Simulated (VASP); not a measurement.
These are PBEsol GGA, VASP's PBE PAW potentials (set 64) (plane waves; VASP) values and carry that method's errors.

The input files of a VASP run:

### POSCAR
```
TmTe
4.2374460
  0.0000000000   0.7071067010   0.7071067010
  0.6929645670   0.0000000000   0.7071067010
  0.6929645670   0.7071067010   0.0000000000
Tm Te
1 1
Cartesian
  0.6929645670   0.7071067010   0.7071067010
  0.0000000000   0.0000000000   0.0000000000
```

### INCAR
```
# general
SYSTEM   =  TmTe
PREC     =  Accurate
ENCUT    =  480   # plane-wave cut-off (eV)
LREAL    =  F
LASPH    =  T

# electronic loop
EDIFF    =  1E-7   # SCF stop (eV)
NELM     =  100   # most electronic steps
ALGO     =  Normal   # blocked Davidson
LMAXMIX  =  6

# smearing
ISMEAR   =  1   # Methfessel-Paxton
SIGMA    =  0.1   # width (eV)

# functional
GGA      =  PS   # PBEsol

# ions
ISIF     =  2

# output
LWAVE    =  F
LCHARG   =  F
```

**KPOINTS**
```
Automatic mesh
0
Gamma
10 10 10
0 0 0
```

POTCAR, in this order: Tm_3 Te (PBE.64 set). Program: vasp_std.

Output

**OSZICAR**
```
       N       E                     dE             d eps       ncg     rms          rms(c)
DAV:   1     0.494590463893E+02    0.49459E+02   -0.60214E+03  2244   0.109E+03
DAV:   2    -0.674685680785E+01   -0.56206E+02   -0.52771E+02  2826   0.280E+02
DAV:   3    -0.107230723404E+02   -0.39762E+01   -0.37072E+01  3553   0.476E+01
DAV:   4    -0.108617697831E+02   -0.13870E+00   -0.13227E+00  3555   0.680E+00
DAV:   5    -0.108665199961E+02   -0.47502E-02   -0.44616E-02  3240   0.973E-01    0.195E+01
DAV:   6    -0.108497773583E+02    0.16743E-01   -0.82649E-02  3659   0.259E+00    0.120E+01
DAV:   7    -0.108648812478E+02   -0.15104E-01   -0.57072E-02  3626   0.252E+00    0.367E-01
DAV:   8    -0.108623009605E+02    0.25803E-02   -0.13395E-02  3626   0.955E-01    0.834E-02
DAV:   9    -0.108623086166E+02   -0.76561E-05   -0.34462E-04  2822   0.156E-01    0.534E-02
DAV:  10    -0.108623064430E+02    0.21736E-05   -0.27069E-05  3369   0.463E-02    0.235E-02
DAV:  11    -0.108623058731E+02    0.56986E-06   -0.46677E-06  3656   0.181E-02    0.141E-02
DAV:  12    -0.108623054637E+02    0.40943E-06   -0.51098E-07  3630   0.687E-03    0.181E-03
DAV:  13    -0.108623054386E+02    0.25026E-07   -0.21248E-08  1794   0.136E-03
   1 F= -.10862305E+02 E0= -.10862277E+02  d E =-.855245E-04
```

### OUTCAR
```
------------------------ aborting loop because EDIFF is reached ----------------------------------------
  FORCE on cell =-STRESS in cart. coord.  units (eV):
  Direction    XX          YY          ZZ          XY          YZ          ZX
  --------------------------------------------------------------------------------------
  Total        1.4533045      0.0860160      0.0860160      0.0000000      0.0000000      0.0000000
  in kB       44.1614937      2.6137649      2.6137649      0.0000000      0.0000000      0.0000000
  external PRESSURE =      16.4630078 kB  Pullay stress =       0.0000000 kB
  volume of cell :       52.73
      direct lattice vectors                 reciprocal lattice vectors
     0.000000000  2.996326462  2.996326462    -0.170276533  0.166871002  0.166871002
     2.936399933  0.000000000  2.996326462     0.170276533 -0.166871002  0.166871002
     2.936399933  2.996326462  0.000000000     0.170276533  0.166871002 -0.166871002
  FREE ENERGIE OF THE ION-ELECTRON SYSTEM (eV)
  ---------------------------------------------------
  free  energy   TOTEN  =       -10.8623054386 eV

  energy  without entropy=      -10.8622199141  energy(sigma->0) =      -10.86227693
```
(Selected blocks of OUTCAR.)

The 4f electrons are frozen in the core of the lanthanide potential, so 4f levels, which can set the real gap, and their magnetism are missing.

The structure comes from a computed database's TmTe entry (Fm-3m); how it stands against other phases isn't given here. This cell was strained or had an atom moved on purpose. The electron count is odd and the run is not spin-polarised, which forces a metal.
